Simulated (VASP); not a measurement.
All values below come from LDA (Ceperley-Alder, Perdew-Zunger), VASP's LDA PAW potentials (set 64) (plane waves; VASP 6.6.1).

The input files of a VASP run:

**POSCAR**
```
ZrAl3
1.0
 -1.9776298562   1.9776298562   8.5296163922
  1.9776298562  -1.9776298562   8.5296163922
  1.9776298562   1.9776298562  -8.5296163922
Zr Al
2 6
Cart
  0.0000000000  -0.0000000000   2.0236010483
 -0.0000000000   0.0000000000  15.0356317361
  0.0000000000   1.9776298562   0.0000000000
  1.9776298562   0.0000000000   0.0000000000
  0.0000000000   1.9776298562   4.2648081961
  1.9776298562   0.0000000000   4.2648081961
 -0.0000000000   0.0000000000   6.3950269109
  0.0000000000  -0.0000000000  10.6642058735
```

**INCAR**
```
SYSTEM = ZrAl3
PREC = Accurate
ENCUT = 400
EDIFF = 1E-7
NELM = 100
ALGO = Normal
LREAL = .FALSE.
LASPH = .TRUE.
ISMEAR = -5
LMAXMIX = 4
LWAVE = .FALSE.
LCHARG = .TRUE.
LORBIT = 11
NEDOS = 601
ISIF = 2
LEFG = .TRUE.
```

**KPOINTS**
```
Automatic
0
G
12 12 12
0 0 0
```

POTCAR, in this order: Zr_sv Al (LDA.64 set). Program: vasp_std.

Output

**OUTCAR**
```
 ion  position               nearest neighbor table
   1  0.119  0.119  0.000-   8 2.80   8 2.80   8 2.80   8 2.80   4 2.83   3 2.83   4 2.83   3 2.83
                             6 2.99   6 2.99   5 2.99   5 2.99
   2  0.881  0.881  0.000-   7 2.80   7 2.80   7 2.80   7 2.80   4 2.83   4 2.83   3 2.83   3 2.83
                             5 2.99   6 2.99   6 2.99   5 2.99
   3  0.500  0.000  0.500-   4 2.80   4 2.80   4 2.80   4 2.80   1 2.83   2 2.83   2 2.83   1 2.83
                             7 2.91   8 2.91   8 2.91   7 2.91
   4  0.000  0.500  0.500-   3 2.80   3 2.80   3 2.80   3 2.80   1 2.83   2 2.83   2 2.83   1 2.83
                             8 2.91   8 2.91   7 2.91   7 2.91
   5  0.750  0.250  0.500-   6 2.80   6 2.80   6 2.80   6 2.80   7 2.91   8 2.91   8 2.91   7 2.91
                             2 2.99   1 2.99   1 2.99   2 2.99
   6  0.250  0.750  0.500-   5 2.80   5 2.80   5 2.80   5 2.80   7 2.91   8 2.91   8 2.91   7 2.91
                             1 2.99   2 2.99   1 2.99   2 2.99
   7  0.375  0.375  0.000-   2 2.80   2 2.80   2 2.80   2 2.80   6 2.91   5 2.91   6 2.91   5 2.91
                             3 2.91   4 2.91   3 2.91   4 2.91
   8  0.625  0.625  0.000-   1 2.80   1 2.80   1 2.80   1 2.80   6 2.91   5 2.91   6 2.91   5 2.91
                             3 2.91   4 2.91   4 2.91   3 2.91
  LATTYP: Found a body centered tetragonal cell.
 ALAT       =     3.9552597124
 C/A-ratio  =     4.3130499701
 Subroutine PRICEL returns:
 Original cell was already a primitive cell.
 Subroutine GETGRP returns: Found 16 space group operations
The static configuration has the point symmetry D_4h.
The dynamic configuration has the point symmetry D_4h.
...
```

File OSZICAR:
```
       N       E                     dE             d eps       ncg     rms          rms(c)
DAV:   1     0.222195605208E+03    0.22220E+03   -0.17010E+04  8564   0.119E+03
DAV:   2    -0.288042596039E+02   -0.25100E+03   -0.24706E+03 10124   0.307E+02
DAV:   3    -0.480971233550E+02   -0.19293E+02   -0.19121E+02 15154   0.654E+01
DAV:   4    -0.490564035284E+02   -0.95928E+00   -0.95683E+00 11260   0.146E+01
DAV:   5    -0.490948629402E+02   -0.38459E-01   -0.38445E-01 13432   0.245E+00    0.226E+01
DAV:   6    -0.479992941253E+02    0.10956E+01   -0.43580E+00 10480   0.104E+01    0.913E+00
DAV:   7    -0.478697956254E+02    0.12950E+00   -0.42517E-01 13358   0.312E+00    0.266E+00
DAV:   8    -0.478522909224E+02    0.17505E-01   -0.35203E-02 11100   0.910E-01    0.484E-01
DAV:   9    -0.478510362154E+02    0.12547E-02   -0.35136E-03 11422   0.357E-01    0.212E-01
DAV:  10    -0.478508656014E+02    0.17061E-03   -0.55300E-04 12374   0.166E-01    0.717E-02
DAV:  11    -0.478508895581E+02   -0.23957E-04   -0.14236E-04 11020   0.562E-02    0.261E-02
DAV:  12    -0.478508716656E+02    0.17892E-04   -0.36963E-05 10874   0.384E-02    0.418E-03
DAV:  13    -0.478508737519E+02   -0.20863E-05   -0.17116E-06 12342   0.761E-03    0.106E-03
DAV:  14    -0.478508732497E+02    0.50224E-06   -0.10919E-07  7482   0.219E-03    0.648E-04
DAV:  15    -0.478508731239E+02    0.12573E-06   -0.18142E-08  6314   0.675E-04    0.221E-04
DAV:  16    -0.478508732688E+02   -0.14491E-06   -0.58590E-09  5962   0.441E-04    0.108E-04
DAV:  17    -0.478508733058E+02   -0.36993E-07   -0.20260E-09  5764   0.224E-04
   1 F= -.47850873E+02 E0= -.47850873E+02  d E =0.000000E+00
```

### OUTCAR
```
------------------------ aborting loop because EDIFF is reached ----------------------------------------
  FORCE on cell =-STRESS in cart. coord.  units (eV):
  Direction    XX          YY          ZZ          XY          YZ          ZX
  --------------------------------------------------------------------------------------
  Total       -0.0385404     -0.0385404     -0.1643425      0.0000000      0.0000000      0.0000000
  in kB       -0.4627508     -0.4627508     -1.9732453      0.0000000      0.0000000      0.0000000
  external PRESSURE =      -0.9662490 kB  Pullay stress =       0.0000000 kB
  volume of cell :      133.44
      direct lattice vectors                 reciprocal lattice vectors
    -1.977629856  1.977629856  8.529616392     0.000000000  0.252827898  0.058619283
     1.977629856 -1.977629856  8.529616392     0.252827898  0.000000000  0.058619283
     1.977629856  1.977629856 -8.529616392     0.252827898  0.252827898  0.000000000
  FREE ENERGIE OF THE ION-ELECTRON SYSTEM (eV)
  ---------------------------------------------------
  free  energy   TOTEN  =       -47.8508733058 eV

  energy  without entropy=      -47.8508733058  energy(sigma->0) =      -47.85087331

 total charge

# of ion       s       p       d       tot
------------------------------------------
    1        2.160   5.972   1.905  10.037
    2        2.160   5.972   1.905  10.037
    3        0.429   0.422   0.000   0.851
    4        0.429   0.422   0.000   0.851
    5        0.413   0.393   0.000   0.806
    6        0.413   0.393   0.000   0.806
    7        0.450   0.389   0.000   0.839
    8        0.450   0.389   0.000   0.839
--------------------------------------------------
tot          6.905  14.352   3.810  25.067

 Electric field gradients after diagonalization (V/A^2)
 (convention: |V_zz| > |V_xx| > |V_yy|)
----------------------------------------------------------------------
 ion       V_xx      V_yy      V_zz     asymmetry (V_yy - V_xx)/ V_zz
----------------------------------------------------------------------
   1       9.865     9.865   -19.730       0.000
   2       9.865     9.865   -19.730       0.000
   3     -14.584   -13.350    27.934       0.044
   4     -14.584   -13.350    27.934       0.044
   5       4.444     4.444    -8.889       0.000
   6       4.444     4.444    -8.889       0.000
   7     -17.136   -17.136    34.271       0.000
   8     -17.136   -17.136    34.271       0.000
```
(Selected blocks of OUTCAR.)

For a metal the tetrahedron method with Blöchl corrections gives inexact stress and forces.

The compound is ZrAl3 in the sg139 structure. It was relaxed first.
